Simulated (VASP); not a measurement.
Calculation: PBE GGA, VASP's PBE PAW potentials (set 64) (plane waves; VASP 6.6.1).

Input for VASP

### POSCAR
```
Ti
1
    1.4750000000    -2.5547750000     0.0000000000
    1.4750000000     2.5547750000     0.0000000000
    0.0000000000     0.0000000000     4.6800000000
Ti
2
Direct
  0.3642253685   0.7171305637   0.2500000000
  0.6666670000   0.3333330000   0.7500000000
```

### INCAR
```
! general
SYSTEM   =  Ti
PREC     =  Accurate
ENCUT    =  400
LREAL    =  .FALSE.   ! projection in real space or not
LASPH    =  .TRUE.

! electronic loop
EDIFF    =  1E-6
NELM     =  100   ! most electronic steps
ALGO     =  Normal   ! blocked Davidson
LMAXMIX  =  4   ! l cut-off of mixed one-centre charges

! smearing
ISMEAR   =  1
SIGMA    =  0.1   ! width (eV)

! functional
GGA      =  PE

! ions
IBRION   =  2   ! conjugate gradients
NSW      =  40   ! most ionic steps
ISIF     =  2
EDIFFG   =  -0.01   ! ionic stop

! output
LWAVE    =  .FALSE.
LCHARG   =  .FALSE.
```

KPOINTS:
```
kpoints
0
gamma
  11 11 6
0 0 0
```

POTCAR, in this order: Ti_sv (PBE.64 set). Program: vasp_std.

Output

File OSZICAR:
```
       N       E                     dE             d eps       ncg     rms          rms(c)
DAV:   1     0.227049796669E+03    0.22705E+03   -0.11962E+04  7840   0.160E+03
DAV:   2     0.962606201269E+01   -0.21742E+03   -0.21620E+03  8096   0.454E+02
DAV:   3    -0.166828320640E+02   -0.26309E+02   -0.26085E+02 15352   0.129E+02
DAV:   4    -0.177262805785E+02   -0.10434E+01   -0.10433E+01  7984   0.269E+01
DAV:   5    -0.177811316759E+02   -0.54851E-01   -0.54850E-01 12992   0.427E+00    0.117E+01
DAV:   6    -0.156396660280E+02    0.21415E+01   -0.81991E+00  9224   0.329E+01    0.290E+00
DAV:   7    -0.156231760951E+02    0.16490E-01   -0.78559E-01 11752   0.739E+00    0.201E+00
DAV:   8    -0.156456771748E+02   -0.22501E-01   -0.20760E-01  9392   0.611E+00    0.689E-01
DAV:   9    -0.156362351108E+02    0.94421E-02   -0.55539E-02  9368   0.260E+00    0.497E-02
DAV:  10    -0.156363531419E+02   -0.11803E-03   -0.18408E-03 11888   0.333E-01    0.745E-02
DAV:  11    -0.156364111963E+02   -0.58054E-04   -0.16791E-04  9152   0.111E-01    0.188E-02
DAV:  12    -0.156364019902E+02    0.92061E-05   -0.36182E-05 11728   0.397E-02    0.451E-03
DAV:  13    -0.156364023114E+02   -0.32119E-06   -0.66008E-07  5496   0.102E-02
   1 F= -.15636402E+02 E0= -.15636087E+02  d E =-.156364E+02
       N       E                     dE             d eps       ncg     rms          rms(c)
DAV:   1    -0.156319780790E+02    0.44239E-02   -0.77782E-01  9336   0.225E+01    0.186E-01
DAV:   2    -0.156398452381E+02   -0.78672E-02   -0.85936E-02  7840   0.309E+00    0.974E-02
DAV:   3    -0.156399397154E+02   -0.94477E-04   -0.17691E-03 11440   0.529E-01    0.554E-02
DAV:   4    -0.156399205781E+02    0.19137E-04   -0.10501E-04 11352   0.246E-01    0.897E-03
DAV:   5    -0.156399228551E+02   -0.22770E-05   -0.40906E-05 10584   0.867E-02    0.276E-03
DAV:   6    -0.156399229363E+02   -0.81218E-07   -0.21012E-06  7320   0.268E-02
   2 F= -.15639923E+02 E0= -.15639597E+02  d E =-.352062E-02
       N       E                     dE             d eps       ncg     rms          rms(c)
DAV:   1    -0.155760812021E+02    0.63842E-01   -0.70005E+00  9368   0.672E+01    0.556E-01
DAV:   2    -0.156467969670E+02   -0.70716E-01   -0.77035E-01  7856   0.926E+00    0.288E-01
DAV:   3    -0.156477102012E+02   -0.91323E-03   -0.16115E-02 11456   0.157E+00    0.164E-01
DAV:   4    -0.156475403125E+02    0.16989E-03   -0.87667E-04 11416   0.712E-01    0.265E-02
DAV:   5    -0.156475604815E+02   -0.20169E-04   -0.35035E-04 10664   0.245E-01    0.908E-03
DAV:   6    -0.156475604421E+02    0.39387E-07   -0.17613E-05  9968   0.839E-02    0.340E-03
DAV:   7    -0.156475612811E+02   -0.83899E-06   -0.86882E-06  8448   0.405E-02
   3 F= -.15647561E+02 E0= -.15647285E+02  d E =-.111590E-01
       N       E                     dE             d eps       ncg     rms          rms(c)
DAV:   1    -0.153630513448E+02    0.28451E+00   -0.28108E+01  9392   0.132E+02    0.112E+00
DAV:   2    -0.156435378886E+02   -0.28049E+00   -0.30336E+00  7888   0.185E+01    0.554E-01
DAV:   3    -0.156476700202E+02   -0.41321E-02   -0.65224E-02 11496   0.306E+00    0.317E-01
DAV:   4    -0.156470772382E+02    0.59278E-03   -0.29408E-03 11480   0.127E+00    0.517E-02
DAV:   5    -0.156471504651E+02   -0.73227E-04   -0.11768E-03 10608   0.423E-01    0.202E-02
DAV:   6    -0.156471477822E+02    0.26829E-05   -0.57175E-05 10688   0.167E-01    0.719E-03
DAV:   7    -0.156471504919E+02   -0.27097E-05   -0.30001E-05  9736   0.788E-02    0.236E-03
DAV:   8    -0.156471504779E+02    0.14053E-07   -0.11521E-06  5992   0.148E-02
   4 F= -.15647150E+02 E0= -.15646896E+02  d E =-.107482E-01
       N       E                     dE             d eps       ncg     rms          rms(c)
DAV:   1    -0.155789014342E+02    0.68249E-01   -0.71314E+00  9304   0.679E+01    0.554E-01
DAV:   2    -0.156492692560E+02   -0.70368E-01   -0.76404E-01  7896   0.924E+00    0.282E-01
DAV:   3    -0.156501358510E+02   -0.86660E-03   -0.15419E-02 11384   0.155E+00    0.162E-01
DAV:   4    -0.156499684833E+02    0.16737E-03   -0.87695E-04 11456   0.720E-01    0.266E-02
DAV:   5    -0.156499855328E+02   -0.17049E-04   -0.35323E-04 10672   0.265E-01    0.776E-03
DAV:   6    -0.156499864477E+02   -0.91495E-06   -0.20794E-05  9976   0.725E-02    0.334E-03
DAV:   7    -0.156499869575E+02   -0.50974E-06   -0.64521E-06  8248   0.298E-02
   5 F= -.15649987E+02 E0= -.15649725E+02  d E =-.135846E-01
```

**OUTCAR**
```
------------------------ aborting loop because EDIFF is reached ----------------------------------------
  FORCE on cell =-STRESS in cart. coord.  units (eV):
  Direction    XX          YY          ZZ          XY          YZ          ZX
  --------------------------------------------------------------------------------------
  Total       -0.5618511     -0.5428739     -0.5422278     -0.0024619      0.0000000      0.0000000
  in kB      -25.5217991    -24.6597692    -24.6304193     -0.1118295      0.0000000      0.0000000
  external PRESSURE =     -24.9373292 kB  Pullay stress =       0.0000000 kB
  volume of cell :       35.27
      direct lattice vectors                 reciprocal lattice vectors
     1.475000000 -2.554775000  0.000000000     0.338983051 -0.195711951  0.000000000
     1.475000000  2.554775000  0.000000000     0.338983051  0.195711951  0.000000000
     0.000000000  0.000000000  4.680000000     0.000000000  0.000000000  0.213675214
 POSITION                                       TOTAL-FORCE (eV/Angst)
 -----------------------------------------------------------------------------------
      1.53458      0.87478      1.17000         0.001583      0.006093     -0.000000
      1.53542     -0.82478      3.51000        -0.001583     -0.006093      0.000000
 -----------------------------------------------------------------------------------
    total drift:                               -0.000003      0.000002     -0.000000
  FREE ENERGIE OF THE ION-ELECTRON SYSTEM (eV)
  ---------------------------------------------------
  free  energy   TOTEN  =       -15.6499869575 eV

  energy  without entropy=      -15.6492017357  energy(sigma->0) =      -15.64972522

 reached required accuracy - stopping structural energy minimisation
```
(Selected blocks of OUTCAR.)

**CONTCAR**
```
Ti
   1.00000000000000
     1.4750000000000001   -2.5547749999999998    0.0000000000000000
     1.4750000000000001    2.5547749999999998    0.0000000000000000
     0.0000000000000000    0.0000000000000000    4.6799999999999997
  Ti
     2
Direct
     0.3489918987136902    0.6914008755135921    0.2500000000000000
     0.6819004697863080    0.3590626881864142    0.7500000000000000
```

The compound is Ti in the hcp structure. In the starting cell atoms are displaced from their ideal sites. This run relaxes the ions in a fixed cell. Symmetry was kept, so distortions that lower it aren't found.
